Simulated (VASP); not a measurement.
These are PBE GGA, VASP's PBE PAW potentials (set 64) (plane waves; VASP 6.6.1) values and carry that method's errors.

VASP ran on this input.

File KPOINTS:
```
Automatic mesh
0
Gamma
13 13 13
0 0 0
```

File POSCAR:
```
In2Au
1.0
  0.0000000000   3.2879900000   3.2879900000
  3.2879900000   0.0000000000   3.2879900000
  3.2879900000   3.2879900000   0.0000000000
In Au
2 1
direct
  0.7500000000   0.7500000000   0.7500000000
  0.2500000000   0.2500000000   0.2500000000
  0.0000000000   0.0000000000   0.0000000000
```

**INCAR**
```
# general
SYSTEM  = In2Au
PREC    = Accurate
ENCUT   = 400
LREAL   = .False.
LASPH   = .True.

# electronic loop
EDIFF   = 1E-6
NELM    = 100   # most electronic steps
ALGO    = Normal
LMAXMIX = 6   # l cut-off of mixed one-centre charges

# smearing
ISMEAR  = 1   # Methfessel-Paxton
SIGMA   = 0.1

# functional
GGA     = PE   # PBE

# ions
ISIF    = 2

# output
LWAVE   = .False.
LCHARG  = .False.
```

POTCAR, in this order: In_d Au (PBE.64 set). Program: vasp_std.

Output

### OSZICAR
```
       N       E                     dE             d eps       ncg     rms          rms(c)
DAV:   1     0.309065717604E+03    0.30907E+03   -0.15642E+04  3702   0.184E+03
DAV:   2     0.160408295589E+02   -0.29302E+03   -0.28588E+03  3900   0.445E+02
DAV:   3    -0.895921829268E+01   -0.25000E+02   -0.24669E+02  4508   0.152E+02
DAV:   4    -0.961236392170E+01   -0.65315E+00   -0.65221E+00  4314   0.264E+01
DAV:   5    -0.964527042895E+01   -0.32907E-01   -0.32905E-01  5882   0.495E+00    0.769E+00
DAV:   6    -0.908028230347E+01    0.56499E+00   -0.29747E+00  3978   0.137E+01    0.448E+00
DAV:   7    -0.904412559224E+01    0.36157E-01   -0.16220E-01  4580   0.463E+00    0.254E+00
DAV:   8    -0.903200723841E+01    0.12118E-01   -0.46929E-02  4670   0.273E+00    0.260E-01
DAV:   9    -0.903088311010E+01    0.11241E-02   -0.75298E-03  5130   0.128E+00    0.226E-01
DAV:  10    -0.903105094111E+01   -0.16783E-03   -0.75996E-04  4342   0.306E-01    0.580E-02
DAV:  11    -0.903109956370E+01   -0.48623E-04   -0.45225E-05  5014   0.485E-02    0.182E-02
DAV:  12    -0.903111424350E+01   -0.14680E-04   -0.19795E-05  3566   0.299E-02    0.691E-03
DAV:  13    -0.903111538803E+01   -0.11445E-05   -0.32398E-06  3804   0.158E-02    0.313E-03
DAV:  14    -0.903111539728E+01   -0.92432E-08   -0.45870E-07  2760   0.579E-03
   1 F= -.90311154E+01 E0= -.90309718E+01  d E =-.430763E-03
```

File OUTCAR:
```
------------------------ aborting loop because EDIFF is reached ----------------------------------------
  FORCE on cell =-STRESS in cart. coord.  units (eV):
  Direction    XX          YY          ZZ          XY          YZ          ZX
  --------------------------------------------------------------------------------------
  Total        1.3573988      1.3573988      1.3573988     -0.0000000     -0.0000000     -0.0000000
  in kB       30.5912054     30.5912054     30.5912054     -0.0000000     -0.0000000     -0.0000000
  external PRESSURE =      30.5912054 kB  Pullay stress =       0.0000000 kB
  volume of cell :       71.09
      direct lattice vectors                 reciprocal lattice vectors
     0.000000000  3.287990000  3.287990000    -0.152068589  0.152068589  0.152068589
     3.287990000  0.000000000  3.287990000     0.152068589 -0.152068589  0.152068589
     3.287990000  3.287990000  0.000000000     0.152068589  0.152068589 -0.152068589
 POSITION                                       TOTAL-FORCE (eV/Angst)
 -----------------------------------------------------------------------------------
      4.93199      4.93199      4.93199        -0.000000     -0.000000     -0.000000
      1.64400      1.64400      1.64400         0.000000     -0.000000      0.000000
      0.00000      0.00000      0.00000        -0.000000      0.000000     -0.000000
 -----------------------------------------------------------------------------------
    total drift:                                0.000000     -0.000000      0.000000
  FREE ENERGIE OF THE ION-ELECTRON SYSTEM (eV)
  ---------------------------------------------------
  free  energy   TOTEN  =        -9.0311153973 eV

  energy  without entropy=       -9.0306846343  energy(sigma->0) =       -9.03097181
```
(Selected blocks of OUTCAR.)

The structure comes from a computed database's In2Au entry (Fm-3m); how it stands against other phases isn't given here. The cell was not relaxed at this level. The run is one of a series of settings (KPOINTS 13×13×13 Γ-centred mesh against the base run), some of them coarse on purpose. The electron count is odd and the run is not spin-polarised, which forces a metal.
